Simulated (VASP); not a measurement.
Computed with PBE GGA, VASP's PBE PAW potentials (set 64) (plane waves; VASP).

Input for VASP

**KPOINTS**
```
Automatic mesh
0
Gamma
6 6 6
0 0 0
```

INCAR:
```
! general
SYSTEM   =  GaN
PREC     =  Normal
ENCUT    =  500
LREAL    =  .FALSE.
LASPH    =  .TRUE.
NBANDS   =  128

! electronic loop
EDIFF    =  1E-8
NELM     =  1
ALGO     =  Exact

! smearing
ISMEAR   =  0
SIGMA    =  0.01

! functional
GGA      =  PE

! output
LWAVE    =  .TRUE.
LCHARG   =  .FALSE.

! other
LOPTICS  =  .TRUE.
```

**POSCAR**
```
GaN
1
    0.0000000000     2.2600000000     2.2600000000
    2.2600000000     0.0000000000     2.2600000000
    2.2600000000     2.2600000000     0.0000000000
Ga N
1 1
Direct
  0.0000000000   0.0000000000   0.0000000000
  0.2500000000   0.2500000000   0.2500000000
```

POTCAR, in this order: Ga_d_GW N_GW_new (PBE.64 set). Program: vasp_std. Read from the step before: WAVECAR.

Output

**OUTCAR**
```
 ion  position               nearest neighbor table
   1  0.000  0.000  0.000-   2 1.96   2 1.96   2 1.96   2 1.96
   2  0.250  0.250  0.250-   1 1.96   1 1.96   1 1.96   1 1.96
  LATTYP: Found a face centered cubic cell.
 ALAT       =     4.5200000000
 Subroutine PRICEL returns:
 Original cell was already a primitive cell.
 Subroutine GETGRP returns: Found 24 space group operations
The static configuration has the point symmetry T_d .
The dynamic configuration has the point symmetry T_d .
 Subroutine INISYM returns: Found 24 space group operations
 Subroutine IBZKPT returns following result:
 Found     16 irreducible k-points:

 Following reciprocal coordinates:
            Coordinates               Weight
  0.000000  0.000000  0.000000      1.000000
  0.166667  0.000000  0.000000      8.000000
  0.333333  0.000000  0.000000      8.000000
  0.500000  0.000000  0.000000      4.000000
  0.166667  0.166667  0.000000      6.000000
  0.333333  0.166667  0.000000     24.000000
  0.500000  0.166667  0.000000     24.000000
 -0.333333  0.166667  0.000000     24.000000
 -0.166667  0.166667  0.000000     12.000000
  0.333333  0.333333  0.000000      6.000000
  0.500000  0.333333  0.000000     24.000000
 -0.333333  0.333333  0.000000     12.000000
  0.500000  0.500000  0.000000      3.000000
  0.500000  0.333333  0.166667     24.000000
 -0.333333  0.333333  0.166667     24.000000
 -0.333333  0.500000  0.166667     12.000000
   k-points           NKPTS =     16   k-points in BZ     NKDIM =     16   number of bands    NBANDS=    128
   number of dos      NEDOS =    301   number of ions     NIONS =      2
   total plane-waves  NPLWV =   5832
   dimension x,y,z NGX =    18 NGY =   18 NGZ =   18
   dimension x,y,z NGXF=    36 NGYF=   36 NGZF=   36
   ions per type =               1   1
   PREC   = normal    normal or accurate (medium, high low for compatibility)
   ISTART =      1    job   : 0-new  1-cont  2-samecut
   ICHARG =      0    charge: 1-file 2-atom 10-const
   ISPIN  =      1    spin polarized calculation?
   LNONCOLLINEAR =      F non collinear calculations
   LSORBIT =      F    spin-orbit coupling
   INIWAV =      1    electr: 0-lowe 1-rand  2-diag
   ENCUT  =  500.0 eV  36.75 Ry    6.06 a.u.   5.83  5.83  5.83*2*pi/ulx,y,z
   NELM   =      1;   NELMIN=  2; NELMDL=  0     # of ELM steps
   EDIFF  = 0.1E-07   stopping-criterion for ELM
   LREAL  =      F    real-space projection
   NLSPLINE    = F    spline interpolate recip. space projectors
   LMAXMIX     =    2 max onsite mixed and CHGCAR
   VOSKOWN=      0    Vosko Wilk Nusair interpolation
   EDIFFG = 0.1E-06   stopping-criterion for IOM
   NSW    =      0    number of steps for IOM
   NBLOCK =      1;   KBLOCK =      1    inner block; outer block
   IBRION =     -1    ionic relax: 0-MD 1-quasi-New 2-CG
   NFREE  =      0    steps in history (QN), initial steepest desc. (CG)
   ISIF   =      2    stress and relaxation
   ISYM   =      2    0-nonsym 1-usesym 2-fastsym
   TEIN   =    0.0    initial temperature
   TEBEG  =    0.0;   TEEND  =   0.0 temperature during run
   SMASS  =  -3.00    Nose mass-parameter (am)
   PSTRESS=    0.0 pullay stress
   NELECT =      18.0000    total number of electrons
   EFERMI =   0.00;   METHOD = LEGACY
   ISMEAR =     0;   SIGMA  =   0.01  broadening in eV -4-tet -1-fermi 0-gaus
   IALGO  =     90    algorithm
   LDIAG  =      T    sub-space diagonalisation (order eigenvalues)
   IMIX   =      4    mixing-type and parameters
     AMIX     =   0.40;   BMIX     =  1.00
     AMIX_MAG =   1.60;   BMIX_MAG =  1.00
     AMIN     =   0.10
   GGA     = PE    functional components
   VOSKOWN =     0    Vosko Wilk Nusair interpolation
   LHFCALC =     F    Hartree Fock is set to
...
```

**OSZICAR**
```
       N       E                     dE             d eps       ncg     rms          rms(c)
DIA:   1    -0.121396356550E+02   -0.12140E+02    0.00000E+00     0   0.000E+00
   1 F= -.12139636E+02 E0= -.12139636E+02  d E =0.000000E+00
 imaginary and real dielectric function
```

**OUTCAR**
```


 plasma frequency squared (from intraband transitions) (eV^2)
  --------------------------------------------------------------------------------------
       0.000       0.000       0.000
       0.000       0.000       0.000
       0.000       0.000       0.000

 plasma frequency squared (from interband transitions, int dw w eps(2)(w)) (eV^2)
  --------------------------------------------------------------------------------------
     812.321       0.000      -0.000       0.000       0.000      -0.000
      -0.000      -0.000     812.321       0.000      -0.000       0.000
       0.000       0.000      -0.000      -0.000     812.321       0.000
```
(Selected blocks of OUTCAR.)

File OUTCAR:
```
 val. band max:        5.6428196439   @ k =   0.0000   0.0000   0.0000

 cond. band min:       7.3129707879   @ k =   0.0000   0.0000   0.0000



 k-point     1 :       0.0000    0.0000    0.0000
  band No.  band energies     occupation
      1     -10.2145      2.00000
      2      -7.8419      2.00000
      3      -7.8419      2.00000
      4      -7.8419      2.00000
      5      -7.5346      2.00000
      6      -7.5346      2.00000
      7       5.6427      2.00000
      8       5.6428      2.00000
      9       5.6428      2.00000
     10       7.3130      0.00000
     11      15.8817      0.00000
     12      15.8817      0.00000
     13      15.8817      0.00000
     14      23.1454      0.00000
     15      24.3645      0.00000
     16      24.3646      0.00000
     17      24.3646      0.00000
     18      25.2769      0.00000
     19      25.2769      0.00000
     20      28.2255      0.00000
     21      38.2505      0.00000
     22      38.2507      0.00000
     23      38.2507      0.00000
     24      50.7250      0.00000
     25      50.7251      0.00000
     26      50.7251      0.00000
     27      51.6164      0.00000
     28      51.6165      0.00000
     29      51.6165      0.00000
     30      52.8354      0.00000
     31      52.8354      0.00000
     32      59.1826      0.00000
     33      63.7103      0.00000
     34      63.7103      0.00000
     35      63.7103      0.00000
     36      68.6995      0.00000
     37      69.8877      0.00000
     38      69.8878      0.00000
     39      69.8878      0.00000
     40      71.2697      0.00000
     41      71.2697      0.00000
     42      73.7887      0.00000
     43      73.7887      0.00000
     44      73.7887      0.00000
     45      74.9364      0.00000
     46      74.9364      0.00000
     47      74.9364      0.00000
     48      75.4555      0.00000
     49      75.4555      0.00000
     50      75.4555      0.00000
     51      77.1337      0.00000
     52      77.1337      0.00000
...
```

This step diagonalises the Hamiltonian once, at the density of the orbitals read from the step before, to get the empty bands. Its total energy is only as good as that density.

The compound is GaN in the zinc blende structure, a metastable form; wurtzite is the usual one. The cell was not relaxed at this level.
